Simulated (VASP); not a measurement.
All values below come from PBE GGA, VASP's PBE PAW potentials (set 64) (plane waves; VASP).

The input files of a VASP run:

POSCAR:
```
TiS2
1.0
  1.6704698451  -2.8933390096   0.0000000000
  1.6704698451   2.8933390096   0.0000000000
  0.0000000000   0.0000000000   6.2055157819
Ti S
1 2
Cart
  3.3409396902   0.0000000000   6.2055157819
  1.6704698451   0.9644482654   1.3928676891
  1.6704698451  -0.9644482654   4.8126480928
```

KPOINTS:
```
kpoints
0
Gamma
  10 10 5
```

### INCAR
```
! general
SYSTEM  = TiS2
PREC    = Accurate
ENCUT   = 520
LREAL   = .FALSE.
LASPH   = .TRUE.

! electronic loop
EDIFF   = 1E-7
NELM    = 100
ALGO    = Normal
LMAXMIX = 4

! smearing
ISMEAR  = 1
SIGMA   = 0.1

! functional
GGA     = PE

! ions
IBRION  = 2
NSW     = 30
ISIF    = 4
EDIFFG  = -0.01

! output
LWAVE   = .FALSE.
LCHARG  = .FALSE.
```

POTCAR, in this order: Ti_sv S (PBE.64 set). Program: vasp_std.

Output of the run:

File OSZICAR:
```
...
DAV:   2    -0.146358370885E+01   -0.21112E+03   -0.20884E+03  2056   0.381E+02
DAV:   3    -0.228094843830E+02   -0.21346E+02   -0.20924E+02  2976   0.110E+02
DAV:   4    -0.234092028821E+02   -0.59972E+00   -0.59956E+00  2360   0.191E+01
DAV:   5    -0.234341441743E+02   -0.24941E-01   -0.24940E-01  2992   0.330E+00    0.157E+01
DAV:   6    -0.207328717174E+02    0.27013E+01   -0.35565E+01  2472   0.521E+01    0.107E+01
DAV:   7    -0.200991957886E+02    0.63368E+00   -0.15505E+01  2584   0.302E+01    0.597E+00
DAV:   8    -0.199702843756E+02    0.12891E+00   -0.36429E+00  2336   0.157E+01    0.291E+00
DAV:   9    -0.198904868057E+02    0.79798E-01   -0.65477E-01  2480   0.680E+00    0.571E-01
DAV:  10    -0.198913850988E+02   -0.89829E-03   -0.17674E-02  2072   0.116E+00    0.331E-01
DAV:  11    -0.198938135317E+02   -0.24284E-02   -0.17973E-02  2896   0.101E+00    0.373E-01
DAV:  12    -0.198915883646E+02    0.22252E-02   -0.12121E-02  2776   0.834E-01    0.816E-02
DAV:  13    -0.198916548540E+02   -0.66489E-04   -0.15609E-04  1984   0.111E-01    0.514E-02
DAV:  14    -0.198916215512E+02    0.33303E-04   -0.20784E-04  2952   0.111E-01    0.114E-02
DAV:  15    -0.198916229284E+02   -0.13771E-05   -0.13083E-05  2264   0.259E-02    0.907E-03
DAV:  16    -0.198916230687E+02   -0.14032E-06   -0.37861E-06  2464   0.152E-02    0.493E-03
DAV:  17    -0.198916230399E+02    0.28803E-07   -0.12184E-07  1448   0.349E-03
   1 F= -.19891623E+02 E0= -.19891561E+02  d E =-.198916E+02
       N       E                     dE             d eps       ncg     rms          rms(c)
DAV:   1    -0.199211361318E+02   -0.29513E-01   -0.33141E+00  1856   0.895E+00    0.919E-01
DAV:   2    -0.199321197156E+02   -0.10984E-01   -0.15821E-01  2024   0.292E+00    0.636E-01
DAV:   3    -0.199311847026E+02    0.93501E-03   -0.12754E-02  2704   0.101E+00    0.344E-01
DAV:   4    -0.199309171413E+02    0.26756E-03   -0.29271E-03  2360   0.357E-01    0.275E-01
DAV:   5    -0.199308194102E+02    0.97731E-04   -0.15709E-03  2256   0.313E-01    0.604E-02
DAV:   6    -0.199308071348E+02    0.12275E-04   -0.16449E-04  1936   0.104E-01    0.329E-02
DAV:   7    -0.199308070655E+02    0.69217E-07   -0.11221E-05  2528   0.267E-02    0.175E-02
DAV:   8    -0.199308071974E+02   -0.13184E-06   -0.21962E-06  2064   0.120E-02    0.802E-03
DAV:   9    -0.199308070489E+02    0.14851E-06   -0.10419E-06  2088   0.796E-03    0.387E-03
DAV:  10    -0.199308071090E+02   -0.60172E-07   -0.18991E-07  1192   0.404E-03
   2 F= -.19930807E+02 E0= -.19930848E+02  d E =-.391841E-01
       N       E                     dE             d eps       ncg     rms          rms(c)
DAV:   1    -0.199335218604E+02   -0.27148E-02   -0.10630E+00  1856   0.504E+00    0.559E-01
DAV:   2    -0.199370511638E+02   -0.35293E-02   -0.52793E-02  2024   0.168E+00    0.367E-01
DAV:   3    -0.199366936066E+02    0.35756E-03   -0.51376E-03  2704   0.626E-01    0.183E-01
DAV:   4    -0.199365945016E+02    0.99105E-04   -0.10093E-03  2368   0.212E-01    0.153E-01
DAV:   5    -0.199365629830E+02    0.31519E-04   -0.47832E-04  2224   0.170E-01    0.351E-02
DAV:   6    -0.199365591177E+02    0.38653E-05   -0.53658E-05  1936   0.569E-02    0.178E-02
DAV:   7    -0.199365587206E+02    0.39707E-06   -0.27198E-06  2368   0.147E-02    0.858E-03
DAV:   8    -0.199365588143E+02   -0.93668E-07   -0.16972E-07  1624   0.376E-03
   3 F= -.19936559E+02 E0= -.19936563E+02  d E =-.449358E-01
       N       E                     dE             d eps       ncg     rms          rms(c)
DAV:   1    -0.199779772742E+02   -0.41419E-01   -0.18271E+00  1856   0.150E+01    0.129E+00
DAV:   2    -0.199642048825E+02    0.13772E-01   -0.34294E-01  2056   0.450E+00    0.107E+00
DAV:   3    -0.199511484534E+02    0.13056E-01   -0.12523E-01  2368   0.282E+00    0.429E-01
DAV:   4    -0.199470694832E+02    0.40790E-02   -0.18189E-02  2272   0.945E-01    0.184E-01
DAV:   5    -0.199470113322E+02    0.58151E-04   -0.11190E-03  2120   0.286E-01    0.688E-02
DAV:   6    -0.199469987942E+02    0.12538E-04   -0.17193E-04  2384   0.105E-01    0.328E-02
DAV:   7    -0.199470035975E+02   -0.48033E-05   -0.23667E-05  2176   0.431E-02    0.129E-02
DAV:   8    -0.199470055002E+02   -0.19027E-05   -0.47784E-06  2080   0.186E-02    0.315E-03
DAV:   9    -0.199470058704E+02   -0.37018E-06   -0.39390E-07  2416   0.585E-03    0.886E-04
DAV:  10    -0.199470059535E+02   -0.83126E-07   -0.95515E-08  1328   0.234E-03
   4 F= -.19947006E+02 E0= -.19947050E+02  d E =-.104471E-01
       N       E                     dE             d eps       ncg     rms          rms(c)
DAV:   1    -0.200052772556E+02   -0.58271E-01   -0.30957E+00  1856   0.196E+01    0.168E+00
DAV:   2    -0.199872273891E+02    0.18050E-01   -0.64102E-01  2072   0.606E+00    0.153E+00
DAV:   3    -0.199598055157E+02    0.27422E-01   -0.25345E-01  2400   0.393E+00    0.575E-01
DAV:   4    -0.199526496285E+02    0.71559E-02   -0.32333E-02  2272   0.130E+00    0.245E-01
DAV:   5    -0.199525509564E+02    0.98672E-04   -0.18957E-03  2128   0.377E-01    0.884E-02
DAV:   6    -0.199525275189E+02    0.23438E-04   -0.28551E-04  2376   0.134E-01    0.447E-02
DAV:   7    -0.199525345319E+02   -0.70130E-05   -0.40819E-05  2296   0.553E-02    0.163E-02
DAV:   8    -0.199525375158E+02   -0.29839E-05   -0.77003E-06  2072   0.246E-02    0.397E-03
DAV:   9    -0.199525380716E+02   -0.55585E-06   -0.81950E-07  2480   0.849E-03    0.861E-04
DAV:  10    -0.199525381817E+02   -0.11012E-06   -0.12483E-07  1544   0.276E-03    0.446E-04
DAV:  11    -0.199525382028E+02   -0.21015E-07   -0.34467E-08  1080   0.150E-03
   5 F= -.19952538E+02 E0= -.19952425E+02  d E =-.159794E-01
       N       E                     dE             d eps       ncg     rms          rms(c)
DAV:   1    -0.199541697764E+02   -0.16316E-02   -0.87221E-02  1856   0.328E+00    0.290E-01
DAV:   2    -0.199537578843E+02    0.41189E-03   -0.19550E-02  2112   0.107E+00    0.274E-01
DAV:   3    -0.199528693323E+02    0.88855E-03   -0.77065E-03  2408   0.687E-01    0.961E-02
DAV:   4    -0.199526635545E+02    0.20578E-03   -0.94724E-04  2240   0.218E-01    0.425E-02
DAV:   5    -0.199526608829E+02    0.26716E-05   -0.55899E-05  2136   0.639E-02    0.141E-02
DAV:   6    -0.199526602357E+02    0.64720E-06   -0.81066E-06  2416   0.236E-02    0.580E-03
DAV:   7    -0.199526604998E+02   -0.26401E-06   -0.12422E-06  2168   0.945E-03    0.234E-03
DAV:   8    -0.199526605575E+02   -0.57748E-07   -0.30655E-07  1944   0.411E-03
   6 F= -.19952661E+02 E0= -.19952531E+02  d E =-.161017E-01
       N       E                     dE             d eps       ncg     rms          rms(c)
DAV:   1    -0.199527388629E+02   -0.78363E-04   -0.47360E-03  1856   0.763E-01    0.676E-02
DAV:   2    -0.199527173923E+02    0.21471E-04   -0.10720E-03  2112   0.250E-01    0.641E-02
DAV:   3    -0.199526679138E+02    0.49478E-04   -0.41829E-04  2392   0.160E-01    0.223E-02
DAV:   4    -0.199526568605E+02    0.11053E-04   -0.51119E-05  2256   0.508E-02    0.995E-03
DAV:   5    -0.199526567377E+02    0.12287E-06   -0.30408E-06  2128   0.148E-02    0.324E-03
DAV:   6    -0.199526566854E+02    0.52247E-07   -0.44316E-07  2224   0.555E-03
   7 F= -.19952657E+02 E0= -.19952524E+02  d E =-.160979E-01
       N       E                     dE             d eps       ncg     rms          rms(c)
DAV:   1    -0.199526603979E+02   -0.36602E-05   -0.50579E-03  1856   0.372E-01    0.432E-02
DAV:   2    -0.199526770741E+02   -0.16676E-04   -0.25821E-04  1992   0.119E-01    0.274E-02
DAV:   3    -0.199526737142E+02    0.33599E-05   -0.41406E-05  2696   0.538E-02    0.123E-02
DAV:   4    -0.199526727137E+02    0.10005E-05   -0.69806E-06  2368   0.184E-02    0.107E-02
DAV:   5    -0.199526722297E+02    0.48400E-06   -0.25497E-06  1952   0.116E-02    0.299E-03
DAV:   6    -0.199526721888E+02    0.40932E-07   -0.32981E-07  1832   0.445E-03
   8 F= -.19952672E+02 E0= -.19952542E+02  d E =-.155033E-04
```

File OUTCAR:
```
------------------------ aborting loop because EDIFF is reached ----------------------------------------
  FORCE on cell =-STRESS in cart. coord.  units (eV):
  Direction    XX          YY          ZZ          XY          YZ          ZX
  --------------------------------------------------------------------------------------
  Total        0.2522075      0.2522076      0.2666871      0.0000000      0.0000000      0.0000000
  in kB        6.7363215      6.7363238      7.1230613      0.0000000      0.0000000      0.0000000
  external PRESSURE =       6.8652355 kB  Pullay stress =       0.0000000 kB
  volume of cell :       59.99
      direct lattice vectors                 reciprocal lattice vectors
     1.699186490 -2.943077815  0.000000000     0.294258460 -0.169890173  0.000000000
     1.699186490  2.943077815 -0.000000000     0.294258460  0.169890173  0.000000000
    -0.000000000  0.000000000  5.997538656     0.000000000  0.000000000  0.166735065
  FREE ENERGIE OF THE ION-ELECTRON SYSTEM (eV)
  ---------------------------------------------------
  free  energy   TOTEN  =       -19.9526721888 eV

  energy  without entropy=      -19.9522819826  energy(sigma->0) =      -19.95254212

 reached required accuracy - stopping structural energy minimisation
```
(Selected blocks of OUTCAR.)

### CONTCAR
```
TiS2
   1.00000000000000
     1.6991864903624236   -2.9430778145152150    0.0000000000000000
     1.6991864903624236    2.9430778145152150   -0.0000000000000000
    -0.0000000000000000    0.0000000000000000    5.9975386555060402
  Ti              S
     1     2
Direct
     0.0000000000000000    0.0000000000000000    1.0000000000000000
     0.3333330000000032    0.6666669999999968    0.2375507095858574
     0.6666669999999968    0.3333330000000032    0.7624492904141427
```

Without a dispersion term in the relaxation, distances and binding between the weakly bound layers, chains or molecules are unreliable, and so is what depends on them.

The compound is TiS2 in the 1T layered structure. This cell is one point of a volume scan, at 0.94 of the reference volume. Symmetry was kept, so distortions that lower it aren't found.
